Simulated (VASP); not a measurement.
Write the native input for VASP 6.6.1 that does the following.

```yaml
Task: single point
Functional: PBE
Potentials_or_basis: VASP PAW PBE potentials, release 64 (Na_pv, Mg, Pb_d)
Cutoff: 520 eV
k_mesh: 3 × 3 × 1
Occupations: fermi-dirac, width 0.1 eV
Spin: no spin polarisation
Dipole_correction: no
Further_INCAR_settings: ALGO = Fast; EDIFF = 1e-06; NBANDS = 40
```

The structure of Na2MgPb lies in POSCAR:

```
Na2MgPb
1.0
   -5.1903790000      0.0000000000      0.0000000000
    2.5626450000      4.4754700000      0.0000000000
    0.0000000000      0.0000000000    -21.2950860000
Na Mg Pb
4 2 2
Direct
    0.3049770157      0.6230950045      0.7238260508
    0.6589555356      0.3485687537      0.9602845464
    0.3635378797      0.6825886443      0.5545298573
    0.6127203102      0.3143828469      0.8041381941
    0.0745954645      0.0055991885      0.8874015348
    0.9524641508      0.0122693259      0.6255715990
    0.3142280935      0.6725613176      0.8695314966
    0.6820972019      0.3193653404      0.6330953535
```

The cell was built by a generator and needn't be a form met in nature.

These files were run (other wordings do the same):

INCAR

```
PREC = Accurate ; ENCUT = 520
EDIFF = 1E-6 ; ISMEAR = -1
SIGMA = 0.1 ; LREAL = F
LASPH = T ; NELM = 100
ALGO = Fast ; ISIF = 2
LWAVE = F ; LCHARG = F
GGA = PE ; NBANDS = 40
```

KPOINTS

```
regular mesh
0
Gamma
  3 3 1
```

Potentials or basis: VASP PAW PBE potentials, release 64 (Na_pv, Mg, Pb_d).

Launch:

```console
$ cat potpaw_PBE.64/Na_pv/POTCAR potpaw_PBE.64/Mg/POTCAR potpaw_PBE.64/Pb_d/POTCAR > POTCAR
$ mpirun -np 1 vasp_std > vasp.out
```

It gave:

The largest force is 1.906 eV/Å and the band gap on the k mesh is none (metal or under the smearing width).

Caveat: the k mesh is coarse (spacing up to 0.47 Å⁻¹), so the values aren't converged.

Wall time 2.3 min on 1 thread of AMD EPYC 9R45 96-Core Processor (Zen 5) (shared host), peak memory 0.58 GiB.
